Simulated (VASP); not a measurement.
# KP2 (P-3m1) in VASP: reference runs

How does KP2 come out in PBE? The cell is run as given and disturbed.

Program: VASP 6.6.1. These are calculated values, not measurements. Logs are shortened: lines on timing, memory, paths and dates and some standing lists are left out, and cuts for length are marked.

### Step 1. Starting point

Symmetry: P-3m1, No. 164, trigonal system. Conventional cell: a = 3.811 Å, b = 3.811 Å, c = 5.521 Å, α = 90.00°, β = 90.00°, γ = 120.00°. K (site symmetry -3m) has 6 P at 3.23 Å as nearest neighbours. P (site symmetry 3m) is surrounded by 3 P at 2.34 Å.

The cell was built by a generator and needn't be a form met in nature.

### Step 2. Single point, PBE

File INCAR:

```
SYSTEM = KP2
PREC = Accurate
ENCUT = 520
EDIFF = 1E-7
ISMEAR = -1
SIGMA = 0.05
LREAL = .False.
LASPH = .True.
NELM = 60
ALGO = Normal
ISIF = 2
LWAVE = .False.
LCHARG = .True.
GGA = PE
LELF = .True.
LVHAR = .True.
NBANDS = 16
```

File KPOINTS:

```
regular mesh
0
Gamma
  8 8 5
  0 0 0
```

File POSCAR:

```
KP2
1.0
    3.8114700000      0.0000000000      0.0000000000
   -1.9057400000      3.3008300000      0.0000000000
    0.0000000000      0.0000000000      5.5208600000
K P
1 2
Direct
    0.0000000000      0.0000000000      0.5000000000
    0.3333300000      0.6666700000      0.9286800000
    0.6666700000      0.3333300000      0.0713200000
```

Potentials or basis: VASP PAW PBE potentials, release 64 (K_sv, P).

Command:

```
> cat potpaw_PBE.64/K_sv/POTCAR potpaw_PBE.64/P/POTCAR > POTCAR
> mpirun -np 1 vasp_std > vasp.out
```

OUTCAR:

```text
SYSTEM = KP2
   PREC = Accurate
   ENCUT = 520
   EDIFF = 1E-7
   ISMEAR = -1
   LREAL = .False.
   LASPH = .True.
   NELM = 60
   ISIF = 2
   GGA = PE

 ion  position               nearest neighbor table
   1  0.000  0.000  0.500-   2 3.23   3 3.23   3 3.23   2 3.23   3 3.23   2 3.23
   2  0.333  0.667  0.929-   3 2.34   3 2.34   3 2.34   1 3.23   1 3.23   1 3.23
   3  0.667  0.333  0.071-   2 2.34   2 2.34   2 2.34   1 3.23   1 3.23   1 3.23

  LATTYP: Found a hexagonal cell.
 ALAT       =     3.8114700000
 C/A-ratio  =     1.4484857548

  Lattice vectors:

 A1 = (   3.8114700000,   0.0000000000,   0.0000000000)
 A2 = (  -1.9057400000,   3.3008300000,   0.0000000000)
 A3 = (   0.0000000000,   0.0000000000,   5.5208600000)

Analysis of symmetry for initial positions (statically):
=====================================================================
 Subroutine PRICEL returns:
 Original cell was already a primitive cell.

 Routine SETGRP: Setting up the symmetry group for a
 hexagonal supercell.

 Subroutine GETGRP returns: Found  4 space group operations
 (whereof  4 operations were pure point group operations)
 out of a pool of 24 trial point group operations.

The static configuration has the point symmetry C_2h.

Analysis of symmetry for dynamics (positions and initial velocities):
=====================================================================
 Subroutine PRICEL returns:
 Original cell was already a primitive cell.

 Routine SETGRP: Setting up the symmetry group for a
 hexagonal supercell.

 Subroutine GETGRP returns: Found  4 space group operations
 (whereof  4 operations were pure point group operations)
 out of a pool of 24 trial point group operations.

The dynamic configuration has the point symmetry C_2h.

 Subroutine INISYM returns: Found  4 space group operations
 (whereof  4 operations are pure point group operations),
 and found     1 'primitive' translations

----------------------------------------------------------------------------------------

                                     Primitive cell

  volume of cell :      69.4580

  direct lattice vectors                    reciprocal lattice vectors
     3.811470000  0.000000000  0.000000000     0.262365964  0.151477450  0.000000000
    -1.905740000  3.300830000  0.000000000     0.000000000  0.302954105  0.000000000
     0.000000000  0.000000000  5.520860000     0.000000000  0.000000000  0.181131201

  length of vectors
     3.811470000  3.811472634  5.520860000     0.302954315  0.302954105  0.181131201

  position of ions in fractional coordinates (direct lattice)
     0.000000000  0.000000000  0.500000000
     0.333330000  0.666670000  0.928680000
     0.666670000  0.333330000  0.071320000

  ion indices of the primitive-cell ions
   primitive index   ion index
                 1           1
                 2           2
                 3           3

----------------------------------------------------------------------------------------

 KPOINTS: regular mesh

Automatic generation of k-mesh.
 Grid dimensions read from file:
 generate k-points for:    8    8    5

 Generating k-lattice:

  Cartesian coordinates                     Fractional coordinates (reciprocal lattice)
     0.032795745  0.018934681  0.000000000     0.125000000  0.000000000  0.000000000
     0.000000000  0.037869263  0.000000000     0.000000000  0.125000000  0.000000000
     0.000000000  0.000000000  0.036226240     0.000000000  0.000000000  0.200000000

  Length of vectors
     0.037869289  0.037869263  0.036226240

  Shift w.r.t. Gamma in fractional coordinates (k-lattice)
     0.000000000  0.000000000  0.000000000

 Subroutine IBZKPT returns following result:
 ===========================================

 Found     93 irreducible k-points:

 Following reciprocal coordinates:
            Coordinates               Weight
  0.000000  0.000000  0.000000      1.000000
  0.125000  0.000000  0.000000      4.000000
 -0.125000  0.125000  0.000000      2.000000
  0.250000  0.000000  0.000000      4.000000
 -0.250000  0.250000  0.000000      2.000000
  0.375000 -0.000000  0.000000      4.000000
[... 16 lines left out ...]
  0.125000  0.000000  0.200000      4.000000
  0.000000  0.125000  0.200000      4.000000
 [... further k-points ...]
   k-points           NKPTS =     93   k-points in BZ     NKDIM =     93   number of bands    NBANDS=     16
   number of dos      NEDOS =    301   number of ions     NIONS =      3
   total plane-waves  NPLWV =  32928
   dimension x,y,z NGX =    28 NGY =   28 NGZ =   42
   dimension x,y,z NGXF=    56 NGYF=   56 NGZF=   84
   ions per type =               1   2
   NGX,Y,Z   is equivalent  to a cutoff of  12.21, 12.21, 12.65 a.u.
   NGXF,Y,Z  is equivalent  to a cutoff of  24.43, 24.43, 25.29 a.u.
 SYSTEM =  KP2
   PREC   = accura    normal or accurate (medium, high low for compatibility)
   ISTART =      0    job   : 0-new  1-cont  2-samecut
   ICHARG =      2    charge: 1-file 2-atom 10-const
   ISPIN  =      1    spin polarized calculation?
   LNONCOLLINEAR =      F non collinear calculations
   LSORBIT =      F    spin-orbit coupling
   LASPH  =      T    aspherical Exc in radial PAW
   ENCUT  =  520.0 eV  38.22 Ry    6.18 a.u.   7.09  7.09 10.27*2*pi/ulx,y,z
   NELM   =     60;   NELMIN=  2; NELMDL= -5     # of ELM steps
   EDIFF  = 0.1E-06   stopping-criterion for ELM
   LREAL  =      F    real-space projection
   EDIFFG = 0.1E-05   stopping-criterion for IOM
   NSW    =      0    number of steps for IOM
   IBRION =     -1    ionic relax: 0-MD 1-quasi-New 2-CG
   NFREE  =      0    steps in history (QN), initial steepest desc. (CG)
   ISIF   =      2    stress and relaxation
   ISYM   =      2    0-nonsym 1-usesym 2-fastsym
   POTIM  = 0.5000    time-step for ionic-motion
   TEBEG  =    0.0;   TEEND  =   0.0 temperature during run
   PSTRESS=    0.0 pullay stress
   NELECT =      19.0000    total number of electrons
   NUPDOWN=      -1.0000    fix difference up-down
   EMIN   =  10.00;   EMAX   =-10.00  energy-range for DOS
   EFERMI =   0.00;   METHOD = LEGACY
   ISMEAR =    -1;   SIGMA  =   0.05  broadening in eV -4-tet -1-fermi 0-gaus
   EFERMI_NEDOS =   21; number of points for ismear=-14 and -15
   IALGO  =     38    algorithm
   IMIX   =      4    mixing-type and parameters
     AMIX     =   0.40;   BMIX     =  1.00
     AMIX_MAG =   1.60;   BMIX_MAG =  1.00
  volume/ion in A,a.u.               =      23.15       156.24
  Fermi-wavevector in a.u.,A,eV,Ry     =   1.062719  2.008248 15.366043  1.129372
  Thomas-Fermi vector in A             =   2.198180
   LORBIT       =      0    0 simple, 1 ext, 2 COOP (PROOUT), +10 PAW based schemes
   GGA     = PE    functional components
   LHFCALC =     F    Hartree Fock is set to
   AEXX    =    0.0000 exact exchange contribution
   IVDW    =     0    specifies the selected vdW correction
   LEPSILON=     F    determine dielectric tensor
   LRPA    =     F    only Hartree local field effects (RPA)
 non-spin polarized calculation
  energy-cutoff  :      520.00
  volume of cell :       69.46
 maximum number of plane-waves:      1897
   NGX = 15   NGY = 15   NGZ = 21

 number of electron      19.0000000 magnetization

 Free energy of the ion-electron system (eV)
  ---------------------------------------------------
  ext. energy  EPLUGINS =         0.00000000
  ---------------------------------------------------
  free energy    TOTEN  =       -12.09090035 eV

  energy without entropy =      -12.06990084  energy(sigma->0) =      -12.08040059

 E-fermi :   4.5962     XC(G=0):  -9.0146

 val. band max:        4.5446381385   @ k =   0.1250   0.5000   0.2000
 cond. band min:       4.6066352119   @ k =   0.5000  -0.3750   0.2000
 fundamental gap:      0.0619970735
 Fermi energy:         4.5962208534

 k-point     1 :       0.0000    0.0000    0.0000
  band No.  band energies     occupation
      1     -26.6443      2.00000
      2     -10.2299      2.00000
      3     -10.0041      2.00000
      4     -10.0041      2.00000
      5      -9.6964      2.00000
      6      -1.8158      2.00000
[... 8 lines left out ...]
     15      10.2073      0.00000
     16      10.2073      0.00000

 k-point     2 :       0.1250    0.0000    0.0000
  band No.  band energies     occupation
      1     -26.6382      2.00000
      2     -10.2131      2.00000
      3     -10.1048      2.00000
      4     -10.0174      2.00000
      5      -9.4782      2.00000
      6      -2.1843      2.00000
[... 8 lines left out ...]
     15      10.2287      0.00000
     16      10.4442      0.00000

 k-point     3 :      -0.1250    0.1250    0.0000
  band No.  band energies     occupation
      1     -26.6382      2.00000
      2     -10.2131      2.00000
      3     -10.1048      2.00000
      4     -10.0174      2.00000
      5      -9.4782      2.00000
      6      -2.1842      2.00000
[... 8 lines left out ...]
     15      10.2287      0.00000
     16      10.4442      0.00000

 k-point     4 :       0.2500    0.0000    0.0000
  band No.  band energies     occupation
      1     -26.6236      2.00000
      2     -10.2693      2.00000
      3     -10.1715      2.00000
      4     -10.0494      2.00000
      5      -8.9382      2.00000
      6      -3.4409      2.00000
[... 8 lines left out ...]
     15      10.0496      0.00000
     16      10.5590      0.00000
[... 324 lines left out ...]
 k-point    22 :       0.0000    0.0000    0.2000
  band No.  band energies     occupation
      1     -26.6441      2.00000
      2     -10.4327      2.00000
      3     -10.0038      2.00000
      4     -10.0038      2.00000
      5      -9.4386      2.00000
      6      -2.0367      2.00000
[... 8 lines left out ...]
     15       9.8185      0.00000
     16      10.3759      0.00000

 k-point    23 :       0.1250    0.0000    0.2000
  band No.  band energies     occupation
      1     -26.6381      2.00000
      2     -10.3802      2.00000
      3     -10.0765      2.00000
      4     -10.0171      2.00000
      5      -9.2908      2.00000
      6      -2.3203      2.00000
[... 8 lines left out ...]
     15       9.9886      0.00000
     16      10.0776      0.00000

 k-point    24 :       0.0000    0.1250    0.2000
  band No.  band energies     occupation
      1     -26.6381      2.00000
      2     -10.3779      2.00000
      3     -10.0772      2.00000
      4     -10.0170      2.00000
      5      -9.2941      2.00000
      6      -2.2900      2.00000
[... 8 lines left out ...]
     15       9.8810      0.00000
     16      10.5310      0.00000

 [... further k-points ...]

------------------------ aborting loop because EDIFF is reached ----------------------------------------

  FORCE on cell =-STRESS in cart. coord.  units (eV):
  Direction    XX          YY          ZZ          XY          YZ          ZX
  --------------------------------------------------------------------------------------
  -------------------------------------------------------------------------------------
  Total        1.1549110      1.1550222      1.0059191      0.0000944     -0.0001016      0.0001760
  in kB       26.6401533     26.6427175     23.2033785      0.0021781     -0.0023436      0.0040594
  external PRESSURE =      25.4954164 kB  Pullay stress =       0.0000000 kB

 VOLUME and BASIS-vectors are now :
 -----------------------------------------------------------------------------
  energy-cutoff  :      520.00
  volume of cell :       69.46
      direct lattice vectors                 reciprocal lattice vectors
     3.811470000  0.000000000  0.000000000     0.262365964  0.151477450  0.000000000
    -1.905740000  3.300830000  0.000000000     0.000000000  0.302954105  0.000000000
     0.000000000  0.000000000  5.520860000     0.000000000  0.000000000  0.181131201

 POSITION                                       TOTAL-FORCE (eV/Angst)
 -----------------------------------------------------------------------------------
      0.00000      0.00000      2.76043         0.000000      0.000000      0.000000
     -0.00002      2.20056      5.12711        -0.000124      0.000072     -0.089718
      1.90575      1.10027      0.39375         0.000124     -0.000072      0.089718
 -----------------------------------------------------------------------------------
    total drift:                               -0.000000      0.000000      0.000000

  FREE ENERGIE OF THE ION-ELECTRON SYSTEM (eV)
  ---------------------------------------------------
  free  energy   TOTEN  =       -12.0909003471 eV

  energy  without entropy=      -12.0699008405  energy(sigma->0) =      -12.08040059
```

Wall time 1.9 min (1 thread of AMD EPYC 7R13 (Zen 3), shared host); peak memory 0.21 GiB.

Results:

| Quantity | Value |
| --- | --- |
| Free energy | -12.0909 eV |
| Pressure | 2.5 GPa |
| Largest force | 0.090 eV/Å |
| Band gap on the k mesh | none (metal or under the smearing width) |

Forces in eV/Å, atoms in the order of the input:
```
K    0.000  0.000  0.000
P    0.000  0.000 -0.090
P    0.000  0.000  0.090
```

Stress tensor (GPa, compression positive):
```
2.66 0.00 0.00
0.00 2.66 0.00
0.00 0.00 2.32
```

### Step 3. Single point, PBE (atoms moved at random, drawn with an rms of 0.05 Å)

File INCAR:

```
PREC = Accurate
ENCUT = 520
EDIFF = 1E-7
ISMEAR = -1
SIGMA = 0.05
LREAL = F
LASPH = T
NELM = 60
ALGO = Normal
ISIF = 2
LWAVE = F
LCHARG = T
GGA = PE
LELF = T
LVHAR = T
NBANDS = 16
```

File KPOINTS:

```
Automatic mesh
0
Gamma
  8 8 5
```

File POSCAR:

```
KP2
1.0
    3.8114700000      0.0000000000      0.0000000000
   -1.9057400000      3.3008300000      0.0000000000
    0.0000000000      0.0000000000      5.5208600000
K P
1 2
Direct
   -0.0136040000      0.0117050000      0.5096490000
    0.3450030000      0.6762820000      0.9334680000
    0.6577840000      0.3407230000      0.0787150000
```

Potentials or basis: VASP PAW PBE potentials, release 64 (K_sv, P).

Command:

```
> cat potpaw_PBE.64/K_sv/POTCAR potpaw_PBE.64/P/POTCAR > POTCAR
> mpirun -np 1 vasp_std > vasp.out
```

Run time: 3.2 min. Hardware: 1 thread of AMD EPYC 7R13 (Zen 3), shared host; peak memory 0.26 GiB.

Results (log left out):

| Property | Result |
| --- | --- |
| Free energy | -12.0949 eV |
| Pressure | 2.5 GPa |
| Largest force | 0.173 eV/Å |
| Band gap on the k mesh | none (metal or under the smearing width) |

Forces on the atoms (eV/Å):
```
K    0.080 -0.006 -0.062
P    0.085 -0.032  0.029
P   -0.165  0.039  0.034
```

Stress tensor (GPa, compression positive):
```
 2.48 -0.51 -0.62
-0.51  2.68  0.01
-0.62  0.01  2.39
```

Levels at points of the mesh, in eV from the Fermi level:
```tsv
k point	band 5	band 6	band 7	band 8	band 9	band 10	band 11	band 12	band 13	band 14
(0.00, 0.00, 0.00)	-14.26	-6.44	-3.85	-3.27	-1.75	-1.67	0.53	1.17	3.50	5.48
(0.50, 0.00, 0.00)	-12.29	-10.04	-4.95	-4.51	-2.02	-1.18	2.27	2.49	2.74	5.81
(0.00, 0.50, 0.00)	-12.10	-10.41	-4.79	-4.39	-2.19	-1.04	2.21	2.58	2.74	5.96
(0.50, 0.50, 0.00)	-11.94	-10.67	-4.70	-4.30	-2.32	-0.90	2.16	2.64	2.69	6.09
```
